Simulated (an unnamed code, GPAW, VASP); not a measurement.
# Hf2Hg (I4/mmm, 3 atoms in the cell) computed with different codes at matched settings

Self-consistent single point, at a second geometry (lattice scaled by 0.98). First geometry:

```
CELL_PARAMETERS angstrom
     -1.65105     1.65105     5.75282
      1.65105    -1.65105     5.75282
      1.65105     1.65105    -5.75282
ATOMIC_POSITIONS crystal
  Hf 0.66573 0.66573 0.00000
  Hf 0.33427 0.33427 0.00000
  Hg 0.00000 0.00000 0.00000
```

Shared settings, as the unnamed code writes them: kpoints.mp_grid.grid = 10 10 10; scf.occupations.method = gaussian; scf.occupations.width = 0.05 eV. Potentials and cutoffs stand in the table.

```csv
code,model,ΔF from the first geometry (meV/atom),pressure (GPa),largest force (eV/Å),cutoff
unnamed code,"LDA (PW92), PAW files made with PBE",4.5,4.88,0.066,default
VASP,"LDA (PZ), VASP's LDA PAW potentials (set 64)",7.8,4.85,0.040,300 eV
GPAW,"LDA (Perdew-Wang 92), GPAW PAW datasets LDA (gpaw-data 1.0.1)",8.3,5.44,0.023,600 eV
```

For VASP (by 0.5 GPa) the energy change implies a higher mean pressure, against the two pressures, than for the other programs: a sign of finite-basis (Pulay) stress.

On the unnamed code's run: spin-orbit coupling is off.

The spread over the programs that give each value: ΔF from the first geometry within 3.8 meV/atom; pressure within 0.59 GPa; largest force within 0.043 eV/Å.

The unnamed code's pressure is given at a fixed set of plane waves, as the other plane-wave codes print theirs; with its correction for the finite basis it is 4.93 GPa. The same LDA comes in different parametrisations, which differ slightly.

VASP's run is marked for a possible Pulay error in its stress at this cutoff; no cutoff test was made.

The starting cell comes from a database of computed structures (which also holds hypothetical and non-ambient phases and stackings), without a prior relaxation at this level. Its lattice was rescaled by a random factor within 2.5 % of one. For this run, on top of that: lattice scaled by 0.98.

Left out of this page: Quantum ESPRESSO, Elk and SIESTA (not drawn, or without a comparable value).

Keys are those of the unnamed code.
